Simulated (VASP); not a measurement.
These are PBE GGA, VASP's PBE PAW potentials (set 64) (plane waves; VASP) values and carry that method's errors.

A VASP calculation is set up with these files.

**KPOINTS**
```
Automatic mesh
0
Gamma
4 4 1
0 0 0
```

File POSCAR:
```
Ta slab of TiN/Ta
6.7040290
  1.0000000000   0.0000000000   0.0000000000
  0.0000000000   1.0000000000   0.0000000000
  0.0000000000   0.0000000000   3.2219431032
Ta
20
direct
  0.2500000000   0.2500000000   0.3587835877
  0.0000000000   0.0000000000   0.4227177717
  0.2500000000   0.2500000000   0.5000000000
  0.0000000000   0.0000000000   0.5772822283
  0.2500000000   0.2500000000   0.6412164123
  0.2500000000   0.7500000000   0.3587835877
  0.0000000000   0.5000000000   0.4227177717
  0.2500000000   0.7500000000   0.5000000000
  0.0000000000   0.5000000000   0.5772822283
  0.2500000000   0.7500000000   0.6412164123
  0.7500000000   0.2500000000   0.3587835877
  0.5000000000   0.0000000000   0.4227177717
  0.7500000000   0.2500000000   0.5000000000
  0.5000000000   0.0000000000   0.5772822283
  0.7500000000   0.2500000000   0.6412164123
  0.7500000000   0.7500000000   0.3587835877
  0.5000000000   0.5000000000   0.4227177717
  0.7500000000   0.7500000000   0.5000000000
  0.5000000000   0.5000000000   0.5772822283
  0.7500000000   0.7500000000   0.6412164123
```

### INCAR
```
# general
SYSTEM =Ta slab of TiN/Ta
PREC   =Normal
ENCUT  =450   # plane-wave cut-off (eV)
LREAL  =Auto   # projection in real space or not
LASPH  =T
SYMPREC=1E-4

# electronic loop
EDIFF  =1E-6   # SCF stop (eV)
NELM   =100
NELMIN =4
ALGO   =Normal   # blocked Davidson
LMAXMIX=6   # l cut-off of mixed one-centre charges

# smearing
ISMEAR =1   # Methfessel-Paxton
SIGMA  =0.1

# functional
GGA    =PE   # PBE

# output
LWAVE  =F
LCHARG =F
LORBIT =11   # lm-projected
LVHAR  =T

# other
LDIPOL =T
IDIPOL =3
DIPOL  =0.5 0.5 0.5
```

POTCAR, in this order: Ta (PBE.64 set). Program: vasp_std. Read from the step before: WAVECAR.

Output of the run:

### OSZICAR
```
       N       E                     dE             d eps       ncg     rms          rms(c)
DAV:   1    -0.223396312356E+03   -0.22340E+03   -0.29911E-03  1043   0.102E-01    0.941E-02
DAV:   2    -0.223397877740E+03   -0.15654E-02   -0.24455E-02  1067   0.299E-01    0.201E-01
DAV:   3    -0.223395735998E+03    0.21417E-02   -0.10545E-02  1131   0.214E-01    0.160E-02
DAV:   4    -0.223395790973E+03   -0.54975E-04   -0.61395E-04  1142   0.541E-02    0.662E-03
DAV:   5    -0.223395795787E+03   -0.48146E-05   -0.31391E-05  1168   0.122E-02    0.755E-03
DAV:   6    -0.223395795472E+03    0.31540E-06   -0.25447E-06   614   0.402E-03
   1 F= -.22339580E+03 E0= -.22339030E+03  d E =-.164913E-01
```

### OUTCAR
```
------------------------ aborting loop because EDIFF is reached ----------------------------------------
  FORCE on cell =-STRESS in cart. coord.  units (eV):
  Direction    XX          YY          ZZ          XY          YZ          ZX
  --------------------------------------------------------------------------------------
  Total      -13.3924452    -13.3924452      0.0978481      0.0000000     -0.0000000      0.0000000
  in kB      -22.1026803    -22.1026803      0.1614869      0.0000000     -0.0000000      0.0000000
  external PRESSURE =     -14.6812912 kB  Pullay stress =       0.0000000 kB
  volume of cell :      970.79
      direct lattice vectors                 reciprocal lattice vectors
     6.704029000  0.000000000  0.000000000     0.149164033  0.000000000  0.000000000
     0.000000000  6.704029000  0.000000000     0.000000000  0.149164033  0.000000000
     0.000000000  0.000000000 21.600000000     0.000000000  0.000000000  0.046296296
 POSITION                                       TOTAL-FORCE (eV/Angst)
 -----------------------------------------------------------------------------------
      1.67601      1.67601      7.74973        -0.000000      0.000000     -0.009737
      0.00000      0.00000      9.13070         0.000000      0.000000     -0.005555
      1.67601      1.67601     10.80000         0.000000     -0.000000     -0.000000
      0.00000      0.00000     12.46930        -0.000000     -0.000000      0.005555
      1.67601      1.67601     13.85027        -0.000000     -0.000000      0.009737
      1.67601      5.02802      7.74973        -0.000000     -0.000000     -0.009737
      0.00000      3.35201      9.13070         0.000000     -0.000000     -0.005555
      1.67601      5.02802     10.80000        -0.000000     -0.000000     -0.000000
      0.00000      3.35201     12.46930         0.000000     -0.000000      0.005555
      1.67601      5.02802     13.85027         0.000000      0.000000      0.009737
      5.02802      1.67601      7.74973         0.000000      0.000000     -0.009737
      3.35201      0.00000      9.13070        -0.000000     -0.000000     -0.005555
      5.02802      1.67601     10.80000         0.000000     -0.000000     -0.000000
      3.35201      0.00000     12.46930         0.000000     -0.000000      0.005555
      5.02802      1.67601     13.85027         0.000000      0.000000      0.009737
      5.02802      5.02802      7.74973        -0.000000      0.000000     -0.009737
      3.35201      3.35201      9.13070         0.000000      0.000000     -0.005555
      5.02802      5.02802     10.80000        -0.000000      0.000000     -0.000000
      3.35201      3.35201     12.46930        -0.000000      0.000000      0.005555
      5.02802      5.02802     13.85027         0.000000     -0.000000      0.009737
 -----------------------------------------------------------------------------------
    total drift:                                0.000000     -0.000000     -0.000000
  FREE ENERGIE OF THE ION-ELECTRON SYSTEM (eV)
  ---------------------------------------------------
  free  energy   TOTEN  =      -223.3957954719 eV

  energy  without entropy=     -223.3793041758  energy(sigma->0) =     -223.39029837

 total charge

# of ion       s       p       d       tot
------------------------------------------
    1        0.743   0.470   3.195   4.407
    2        0.726   0.697   3.474   4.897
    3        0.692   0.735   3.259   4.686
    4        0.726   0.697   3.474   4.897
    5        0.743   0.470   3.195   4.407
    6        0.743   0.470   3.195   4.407
    7        0.726   0.697   3.474   4.897
    8        0.692   0.735   3.259   4.686
    9        0.726   0.697   3.474   4.897
   10        0.743   0.470   3.195   4.407
   11        0.743   0.470   3.195   4.407
   12        0.726   0.697   3.474   4.897
   13        0.692   0.735   3.259   4.686
   14        0.726   0.697   3.474   4.897
   15        0.743   0.470   3.195   4.407
   16        0.743   0.470   3.195   4.407
   17        0.726   0.697   3.474   4.897
   18        0.692   0.735   3.259   4.686
   19        0.726   0.697   3.474   4.897
   20        0.743   0.470   3.195   4.407
--------------------------------------------------
tot         14.524  12.271  66.383  93.177
```
(Selected blocks of OUTCAR.)

The cell is a thin slab with vacuum, built from Ta (bcc) and strained in the plane to fit a TiN/Ta contact, so its in-plane stress isn't that of a slab at Ta's own lattice constant.
